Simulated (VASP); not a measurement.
Level of theory: vdW-DF2, VASP's PBE PAW potentials (set 64) (plane waves; VASP).

Input for VASP

INCAR:
```
# general
SYSTEM   = PbI2
PREC     = Accurate
ENCUT    = 520
LREAL    = .False.
LASPH    = .True.

# electronic loop
EDIFF    = 1E-6   # SCF stop (eV)
NELM     = 100
ALGO     = Normal   # blocked Davidson
LMAXMIX  = 4

# smearing
ISMEAR   = 0   # Gaussian
SIGMA    = 0.05   # width (eV)

# functional
GGA      = ML
LUSE_VDW = .True.
AGGAC    = 0.0
ZAB_VDW  = -1.8867

# ions
IBRION   = 2   # conjugate gradients
NSW      = 60
ISIF     = 3   # ions, shape and volume
EDIFFG   = -0.02   # ionic stop

# output
LWAVE    = .False.
LCHARG   = .False.
```

KPOINTS:
```
Automatic mesh
0
gamma
  5 5 3
0 0 0
```

File POSCAR:
```
PbI2
1
    2.3924705614    -4.1438807503     0.0000000000
    2.3924705614     4.1438807503    -0.0000000000
   -0.0000000000     0.0000000000     7.1635913610
Pb I
1 2
Direct
  0.0000000000   0.0000000000   0.0000000000
  0.3333330000   0.6666670000   0.2681670628
  0.6666670000   0.3333330000   0.7318329372
```

POTCAR, in this order: Pb_d I (PBE.64 set). Program: vasp_std.

The run wrote:

OUTCAR:
```
 ion  position               nearest neighbor table
   1  0.000  0.000  0.000-   2 3.36   3 3.36   3 3.36   2 3.36   3 3.36   2 3.36
   2  0.333  0.667  0.268-   1 3.36   1 3.36   1 3.36
   3  0.667  0.333  0.732-   1 3.36   1 3.36   1 3.36
  LATTYP: Found a hexagonal cell.
 ALAT       =     4.7849412807
 C/A-ratio  =     1.4971116552
 Subroutine PRICEL returns:
 Original cell was already a primitive cell.
 Subroutine GETGRP returns: Found 12 space group operations
The static configuration has the point symmetry D_3d.
The dynamic configuration has the point symmetry D_3d.
 Subroutine INISYM returns: Found 12 space group operations
 Subroutine IBZKPT returns following result:
 Found     12 irreducible k-points:

 Following reciprocal coordinates:
            Coordinates               Weight
  0.000000  0.000000  0.000000      1.000000
  0.200000  0.000000  0.000000      6.000000
  0.400000  0.000000  0.000000      6.000000
  0.200000  0.200000  0.000000      6.000000
  0.400000  0.200000  0.000000      6.000000
  0.000000  0.000000  0.333333      2.000000
  0.200000  0.000000  0.333333      6.000000
  0.000000  0.200000  0.333333      6.000000
  0.400000  0.000000  0.333333      6.000000
  0.000000  0.400000  0.333333      6.000000
  0.200000  0.200000  0.333333     12.000000
  0.400000  0.200000  0.333333     12.000000
   k-points           NKPTS =     12   k-points in BZ     NKDIM =     12   number of bands    NBANDS=     18
   number of dos      NEDOS =    301   number of ions     NIONS =      3
   total plane-waves  NPLWV =  69984
   dimension x,y,z NGX =    36 NGY =   36 NGZ =   54
   dimension x,y,z NGXF=    72 NGYF=   72 NGZF=  108
   ions per type =               1   2
   PREC   = accura    normal or accurate (medium, high low for compatibility)
   ISTART =      0    job   : 0-new  1-cont  2-samecut
   ICHARG =      2    charge: 1-file 2-atom 10-const
   ISPIN  =      1    spin polarized calculation?
...
```

**OSZICAR**
```
       N       E                     dE             d eps       ncg     rms          rms(c)
DAV:   1     0.238831393018E+03    0.23883E+03   -0.11651E+04   432   0.133E+03
DAV:   2     0.207008212382E+02   -0.21813E+03   -0.21404E+03   496   0.319E+02
DAV:   3    -0.113225811419E+01   -0.21833E+02   -0.21278E+02   544   0.109E+02
DAV:   4    -0.185745541659E+01   -0.72520E+00   -0.72444E+00   538   0.249E+01
DAV:   5    -0.187595790535E+01   -0.18502E-01   -0.18499E-01   554   0.357E+00    0.273E+00
DAV:   6    -0.149602886013E+01    0.37993E+00   -0.10466E+00   518   0.681E+00    0.185E+00
DAV:   7    -0.148051778293E+01    0.15511E-01   -0.25594E-01   526   0.267E+00    0.104E+00
DAV:   8    -0.148183376060E+01   -0.13160E-02   -0.31687E-02   452   0.155E+00    0.207E-01
DAV:   9    -0.148123383576E+01    0.59992E-03   -0.99892E-03   468   0.646E-01    0.748E-02
DAV:  10    -0.148128130748E+01   -0.47472E-04   -0.93514E-04   458   0.250E-01    0.422E-02
DAV:  11    -0.148132873081E+01   -0.47423E-04   -0.14538E-04   466   0.103E-01    0.788E-03
DAV:  12    -0.148132693979E+01    0.17910E-05   -0.21932E-05   560   0.299E-02    0.426E-03
DAV:  13    -0.148132655554E+01    0.38425E-06   -0.37273E-06   446   0.139E-02
   1 F= -.14813266E+01 E0= -.14813266E+01  d E =-.148133E+01
```

OUTCAR:
```
------------------------ aborting loop because EDIFF is reached ----------------------------------------
  FORCE on cell =-STRESS in cart. coord.  units (eV):
  Direction    XX          YY          ZZ          XY          YZ          ZX
  --------------------------------------------------------------------------------------
  Total        0.0017482      0.0017482      0.0412445     -0.0000000      0.0000000      0.0000000
  in kB        0.0197186      0.0197186      0.4652236     -0.0000000      0.0000000      0.0000000
  external PRESSURE =       0.1682203 kB  Pullay stress =       0.0000000 kB
  volume of cell :      142.04
      direct lattice vectors                 reciprocal lattice vectors
     2.392470561 -4.143880750  0.000000000     0.208988987 -0.120659843  0.000000000
     2.392470561  4.143880750  0.000000000     0.208988987  0.120659843  0.000000000
     0.000000000  0.000000000  7.163591361     0.000000000  0.000000000  0.139594786
  FREE ENERGIE OF THE ION-ELECTRON SYSTEM (eV)
  ---------------------------------------------------
  free  energy   TOTEN  =        -1.4813265555 eV

  energy  without entropy=       -1.4813265555  energy(sigma->0) =       -1.48132656

 reached required accuracy - stopping structural energy minimisation
```
(Selected blocks of OUTCAR.)

The compound is PbI2 in the 1T layered structure. It was relaxed first, which changed the volume by +13 %. The start is the result of an earlier pass.
